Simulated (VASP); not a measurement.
These are vdW-DF2, VASP's PBE PAW potentials (set 64) (plane waves; VASP) values and carry that method's errors.

The input files of a VASP run:

**POSCAR**
```
ZrN
1
    0.0000000000     2.2900000000     2.2900000000
    2.2900000000     0.0000000000     2.2900000000
    2.2900000000     2.2900000000     0.0000000000
Zr N
1 1
Direct
  0.0000000000   0.0000000000   0.0000000000
  0.5000000000   0.5000000000   0.5000000000
```

**INCAR**
```
SYSTEM = ZrN
PREC = Accurate; ENCUT = 520; LREAL = .False.
LASPH = .True.
EDIFF = 1E-6; NELM = 100; ALGO = Normal
LMAXMIX = 4
ISMEAR = 1; SIGMA = 0.1
GGA = ML; LUSE_VDW = .True.; AGGAC = 0.0
ZAB_VDW = -1.8867
IBRION = 2; NSW = 60; ISIF = 3
EDIFFG = -0.01
LWAVE = .False.; LCHARG = .False.
```

KPOINTS:
```
Regular mesh
0
gamma
 12 12 12
```

POTCAR, in this order: Zr_sv N (PBE.64 set). Program: vasp_std.

The resulting files:

File OSZICAR:
```
       N       E                     dE             d eps       ncg     rms          rms(c)
DAV:   1     0.140016498665E+03    0.14002E+03   -0.96379E+03  1728   0.141E+03
DAV:   2    -0.126355543842E+02   -0.15265E+03   -0.14433E+03  2072   0.376E+02
DAV:   3    -0.195185974476E+02   -0.68830E+01   -0.67724E+01  2332   0.785E+01
DAV:   4    -0.198339914925E+02   -0.31539E+00   -0.31192E+00  2408   0.147E+01
DAV:   5    -0.198377659190E+02   -0.37744E-02   -0.37738E-02  2264   0.178E+00    0.218E+01
DAV:   6    -0.152927341562E+02    0.45450E+01   -0.25148E+01  2092   0.391E+01    0.856E+00
DAV:   7    -0.152163528470E+02    0.76381E-01   -0.16954E+00  2236   0.106E+01    0.637E+00
DAV:   8    -0.152224915575E+02   -0.61387E-02   -0.27404E-01  2076   0.467E+00    0.129E+00
DAV:   9    -0.152100561629E+02    0.12435E-01   -0.84673E-02  2196   0.186E+00    0.388E-01
DAV:  10    -0.152102887012E+02   -0.23254E-03   -0.49116E-03  1968   0.834E-01    0.334E-01
DAV:  11    -0.152102811119E+02    0.75893E-05   -0.47039E-04  1924   0.260E-01    0.295E-02
DAV:  12    -0.152102843385E+02   -0.32266E-05   -0.21147E-05  2336   0.458E-02    0.792E-03
DAV:  13    -0.152102848894E+02   -0.55094E-06   -0.54998E-06  2040   0.221E-02
   1 F= -.15210285E+02 E0= -.15210537E+02  d E =-.152103E+02
       N       E                     dE             d eps       ncg     rms          rms(c)
DAV:   1    -0.180926391543E+02   -0.28824E+01   -0.11409E+02  1760   0.126E+02    0.160E+01
DAV:   2    -0.157302435682E+02    0.23624E+01   -0.90393E+00  2092   0.325E+01    0.730E+00
DAV:   3    -0.150097197607E+02    0.72052E+00   -0.45940E+00  2492   0.199E+01    0.302E+00
DAV:   4    -0.150330505027E+02   -0.23331E-01   -0.10622E-01  2004   0.395E+00    0.143E+00
DAV:   5    -0.150635032590E+02   -0.30453E-01   -0.12088E-02  2716   0.861E-01    0.815E-01
DAV:   6    -0.150848682583E+02   -0.21365E-01   -0.24039E-02  2240   0.935E-01    0.166E-01
DAV:   7    -0.150854023504E+02   -0.53409E-03   -0.16053E-03  2052   0.356E-01    0.105E-01
DAV:   8    -0.150855963271E+02   -0.19398E-03   -0.65749E-04  2748   0.188E-01    0.193E-02
DAV:   9    -0.150855935270E+02    0.28001E-05   -0.25987E-05  2168   0.434E-02    0.315E-03
DAV:  10    -0.150855938712E+02   -0.34415E-06   -0.25917E-06  1656   0.160E-02
   2 F= -.15085594E+02 E0= -.15085939E+02  d E =0.124691E+00
       N       E                     dE             d eps       ncg     rms          rms(c)
DAV:   1    -0.167169504179E+02   -0.16314E+01   -0.46759E+01  1748   0.772E+01    0.135E+01
DAV:   2    -0.154554311404E+02    0.12615E+01   -0.24106E+00  1732   0.182E+01    0.374E+00
DAV:   3    -0.152542135687E+02    0.20122E+00   -0.15479E+00  2488   0.110E+01    0.233E+00
DAV:   4    -0.152723593055E+02   -0.18146E-01   -0.27527E-02  2080   0.185E+00    0.138E+00
DAV:   5    -0.152908186643E+02   -0.18459E-01   -0.15839E-02  2456   0.700E-01    0.498E-01
DAV:   6    -0.152959877842E+02   -0.51691E-02   -0.10419E-02  2588   0.651E-01    0.879E-02
DAV:   7    -0.152959657699E+02    0.22014E-04   -0.23999E-04  2008   0.150E-01    0.446E-02
DAV:   8    -0.152959678879E+02   -0.21179E-05   -0.34338E-05  2288   0.721E-02    0.126E-02
DAV:   9    -0.152959686707E+02   -0.78287E-06   -0.18462E-06  1624   0.133E-02
   3 F= -.15295969E+02 E0= -.15296251E+02  d E =-.856838E-01
       N       E                     dE             d eps       ncg     rms          rms(c)
DAV:   1    -0.152964981105E+02   -0.53022E-03   -0.15146E-02  1764   0.143E+00    0.240E-01
DAV:   2    -0.152961139163E+02    0.38419E-03   -0.90909E-04  1768   0.360E-01    0.721E-02
DAV:   3    -0.152960417836E+02    0.72133E-04   -0.47000E-04  2512   0.198E-01    0.380E-02
DAV:   4    -0.152960482352E+02   -0.64515E-05   -0.84367E-06  2064   0.351E-02    0.223E-02
DAV:   5    -0.152960550184E+02   -0.67833E-05   -0.46103E-06  2192   0.118E-02    0.933E-03
DAV:   6    -0.152960578202E+02   -0.28018E-05   -0.35758E-06  1984   0.117E-02    0.151E-03
DAV:   7    -0.152960576890E+02    0.13122E-06   -0.10915E-07   876   0.338E-03
   4 F= -.15296058E+02 E0= -.15296339E+02  d E =-.857728E-01
```

### OUTCAR
```
------------------------ aborting loop because EDIFF is reached ----------------------------------------
  FORCE on cell =-STRESS in cart. coord.  units (eV):
  Direction    XX          YY          ZZ          XY          YZ          ZX
  --------------------------------------------------------------------------------------
  Total       -0.0076629     -0.0076629     -0.0076629      0.0000000      0.0000000      0.0000000
  in kB       -0.4774677     -0.4774677     -0.4774677      0.0000000      0.0000000      0.0000000
  external PRESSURE =      -0.4774677 kB  Pullay stress =       0.0000000 kB
  volume of cell :       25.71
      direct lattice vectors                 reciprocal lattice vectors
     0.000000000  2.342658757  2.342658757    -0.213432707  0.213432707  0.213432707
     2.342658757  0.000000000  2.342658757     0.213432707 -0.213432707  0.213432707
     2.342658757  2.342658757  0.000000000     0.213432707  0.213432707 -0.213432707
  FREE ENERGIE OF THE ION-ELECTRON SYSTEM (eV)
  ---------------------------------------------------
  free  energy   TOTEN  =       -15.2960576890 eV

  energy  without entropy=      -15.2969022305  energy(sigma->0) =      -15.29633920

 reached required accuracy - stopping structural energy minimisation
```
(Selected blocks of OUTCAR.)

File CONTCAR:
```
ZrN
   1.00000000000000
     0.0000000000000000    2.3426587565712360    2.3426587565712360
     2.3426587565712360    0.0000000000000000    2.3426587565712360
     2.3426587565712360    2.3426587565712360    0.0000000000000000
  Zr              N
     1     1
Direct
     0.0000000000000000    0.0000000000000000    0.0000000000000000
     0.5000000000000000    0.5000000000000000    0.5000000000000000
```

Energy and stress use the plane-wave basis of the starting cell.

The compound is ZrN in the rock salt structure. This run relaxes it. Symmetry was kept, so distortions that lower it aren't found. The electron count is odd and the run is not spin-polarised, which forces a metal.
